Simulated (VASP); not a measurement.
All values below come from rev-vdW-DF2, VASP's PBE PAW potentials (set 64) (plane waves; VASP 6.6.1).

Input for VASP

### INCAR
```
PARAM2 = 0.7114
ZAB_VDW = -1.8867
ISMEAR = 1   ! Methfessel-Paxton
LCHARG = .FALSE.
SYSTEM = Cu3Au
LWAVE = .FALSE.
LREAL = .FALSE.
ALGO = Normal   ! blocked Davidson
ISIF = 2
LMAXMIX = 6   ! l cut-off of mixed one-centre charges
PREC = Accurate
EDIFF = 1E-7   ! SCF stop (eV)
NELM = 100   ! most electronic steps
GGA = MK
LUSE_VDW = .TRUE.
ENCUT = 520   ! plane-wave cut-off (eV)
LASPH = .TRUE.   ! aspherical one-centre terms
AGGAC = 0.0
SIGMA = 0.1
PARAM1 = 0.1234568
```

KPOINTS:
```
Automatic mesh
0
Gamma
8 8 8
0 0 0
```

POSCAR:
```
Cu3Au
1
    3.6759858065     0.0000000000     0.0000000000
    0.0000000000     3.6759858065     0.0000000000
    0.0000000000     0.0000000000     3.6759858065
Cu Au
3 1
Direct
  0.0000000000   0.5000000000   0.5000000000
  0.5000000000   0.0000000000   0.5000000000
  0.5000000000   0.5000000000   0.0000000000
  0.0000000000   0.0000000000   0.0000000000
```

POTCAR, in this order: Cu Au (PBE.64 set). Program: vasp_std.

What VASP printed:

OSZICAR:
```
       N       E                     dE             d eps       ncg     rms          rms(c)
DAV:   1     0.364707710370E+03    0.36471E+03   -0.20787E+04  1916   0.281E+03
DAV:   2     0.263542424407E+02   -0.33835E+03   -0.32910E+03  1824   0.445E+02
DAV:   3    -0.642147372775E+01   -0.32776E+02   -0.31387E+02  2242   0.179E+02
DAV:   4    -0.743451047946E+01   -0.10130E+01   -0.10081E+01  2546   0.353E+01
DAV:   5    -0.744725574100E+01   -0.12745E-01   -0.12740E-01  2638   0.309E+00    0.166E+01
DAV:   6    -0.567237034309E+01    0.17749E+01   -0.24348E+01  2036   0.113E+02    0.694E+00
DAV:   7    -0.478446881447E+01    0.88790E+00   -0.62822E+00  2256   0.820E+01    0.556E+00
DAV:   8    -0.474600586423E+01    0.38463E-01   -0.39507E-01  2712   0.980E+00    0.342E+00
DAV:   9    -0.473909986440E+01    0.69060E-02   -0.24329E-01  2796   0.121E+01    0.178E+00
DAV:  10    -0.471800831432E+01    0.21092E-01   -0.10551E-01  2970   0.858E+00    0.170E-01
DAV:  11    -0.471868284792E+01   -0.67453E-03   -0.88785E-03  2486   0.104E+00    0.187E-01
DAV:  12    -0.471854991065E+01    0.13294E-03   -0.36670E-04  2808   0.260E-01    0.418E-02
DAV:  13    -0.471853966521E+01    0.10245E-04   -0.11457E-04  2670   0.116E-01    0.675E-03
DAV:  14    -0.471853914580E+01    0.51941E-06   -0.57701E-06  2236   0.337E-02    0.201E-03
DAV:  15    -0.471853909186E+01    0.53940E-07   -0.15773E-07  1206   0.446E-03
   1 F= -.47185391E+01 E0= -.47176376E+01  d E =-.270454E-02
```

File OUTCAR:
```
------------------------ aborting loop because EDIFF is reached ----------------------------------------
  FORCE on cell =-STRESS in cart. coord.  units (eV):
  Direction    XX          YY          ZZ          XY          YZ          ZX
  --------------------------------------------------------------------------------------
  Total        3.6410375      3.6410375      3.6410375      0.0000000      0.0000000      0.0000000
  in kB      117.4395170    117.4395170    117.4395170      0.0000000      0.0000000      0.0000000
  external PRESSURE =     117.4395170 kB  Pullay stress =       0.0000000 kB
  volume of cell :       49.67
      direct lattice vectors                 reciprocal lattice vectors
     3.675985806  0.000000000  0.000000000     0.272035871  0.000000000  0.000000000
     0.000000000  3.675985806  0.000000000     0.000000000  0.272035871  0.000000000
     0.000000000  0.000000000  3.675985806     0.000000000  0.000000000  0.272035871
  FREE ENERGIE OF THE ION-ELECTRON SYSTEM (eV)
  ---------------------------------------------------
  free  energy   TOTEN  =        -4.7185390919 eV

  energy  without entropy=       -4.7158345492  energy(sigma->0) =       -4.71763758
```
(Selected blocks of OUTCAR.)

The compound is Cu3Au in the L1_2 structure. This cell is one point of a volume scan, at 0.94 of the reference volume.
